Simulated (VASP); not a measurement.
These are PBE GGA, VASP's PBE PAW potentials (set 64) (plane waves; VASP) values and carry that method's errors.

Input for VASP

**POSCAR**
```
MgO
3.0330370
  0.0000000000   0.7071066708   0.7071066708
  0.7001056146   0.0070010561   0.7001056146
  0.7001056146   0.7001056146   0.0070010561
Mg O
1 1
Cartesian
  0.0000000000   0.0000000000   0.0000000000
  0.7001056146   0.7071066708   0.7071066708
```

File KPOINTS:
```
Automatic mesh
0
Gamma
10 10 10
0 0 0
```

INCAR:
```
! general
SYSTEM = MgO
PREC   = Accurate
ENCUT  = 600
LREAL  = .False.   ! projection in real space or not
LASPH  = .True.

! electronic loop
EDIFF  = 1E-7   ! SCF stop (eV)
NELM   = 100
ALGO   = Normal   ! blocked Davidson

! smearing
ISMEAR = 0
SIGMA  = 0.05   ! width (eV)

! functional
GGA    = PE

! ions
ISIF   = 2   ! forces and stress, cell fixed

! output
LWAVE  = .False.
LCHARG = .False.
```

POTCAR, in this order: Mg O (PBE.64 set). Program: vasp_std.

### Question
What does the run give for the energy per atom (σ→0), band gap (on the k-mesh)?

### Answer

- energy per atom (σ→0) = -5956 meV/atom
- band gap (on the k-mesh) = 4.41 eV

### OSZICAR
```
...
DAV:   6    -0.119336528623E+02    0.15336E+01   -0.10256E+01  2736   0.225E+01    0.232E+00
DAV:   7    -0.119174459686E+02    0.16207E-01   -0.52933E-02  2888   0.276E+00    0.132E+00
DAV:   8    -0.119115765036E+02    0.58695E-02   -0.26426E-02  2768   0.247E+00    0.166E-01
DAV:   9    -0.119114556586E+02    0.12084E-03   -0.49703E-04  4160   0.201E-01    0.744E-02
DAV:  10    -0.119115661012E+02   -0.11044E-03   -0.13587E-04  2792   0.126E-01    0.552E-03
DAV:  11    -0.119115662562E+02   -0.15503E-06   -0.99252E-07  4152   0.925E-03    0.309E-03
DAV:  12    -0.119115662314E+02    0.24842E-07   -0.44988E-07  2936   0.620E-03
   1 F= -.11911566E+02 E0= -.11911566E+02  d E =-.409588E-17
```

The compound is MgO in the rock salt structure. This cell was strained or had an atom moved on purpose.
